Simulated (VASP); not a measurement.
A convergence study with VASP on Cu (fcc): one setting is varied, all else stays as given below, so the limit is that of these other settings. The cell's lengths are 1 % over those of the tabulated start, so it is off equilibrium.

```xyz
1
Lattice="0.0000 1.8231 1.8231 1.8231 0.0000 1.8231 1.8231 1.8231 0.0000" Properties=species:S:1:pos:R:3 pbc="T T T"
Cu     0.0000     0.0000     0.0000
```

Computed with PBE GGA, VASP's PBE PAW potentials (set 64) (plane waves; VASP). The tightest run used: 1000 eV cut-off, 19×19×19 Γ-centred mesh, first-order Methfessel-Paxton smearing of 0.10 eV, potentials Cu.

```json
[
 {"setting": "ENCUT = 150", "E (eV/atom)": "21.8136", "pressure (GPa)": "-2068.52", "plane waves": "59"},
 {"setting": "ENCUT = 200", "E (eV/atom)": "-1.7339", "pressure (GPa)": "-305.22", "plane waves": "84"},
 {"setting": "ENCUT = 250", "E (eV/atom)": "-3.6110", "pressure (GPa)": "-40.98", "plane waves": "116"},
 {"setting": "ENCUT = 300", "E (eV/atom)": "-3.7255", "pressure (GPa)": "-4.19", "plane waves": "153"},
 {"setting": "ENCUT = 350", "E (eV/atom)": "-3.7313", "pressure (GPa)": "-1.41", "plane waves": "190"}
]
```

Task: These are the cheaper rows. Estimate the results at ENCUT = 1000, and how far the last row shown lies from them.

Result: 
```
quantity        tightest run  last row shown is off by
--------------  ------------  ------------------------
E (eV/atom)          -3.7247                   -0.0066
pressure (GPa)         -1.35                     -0.06
```

Left out are rungs that failed or repeat a setting and relaxations that didn't move; long series are thinned to 24 rows.

The compound is Cu in the fcc structure. The cell was not relaxed at this level.
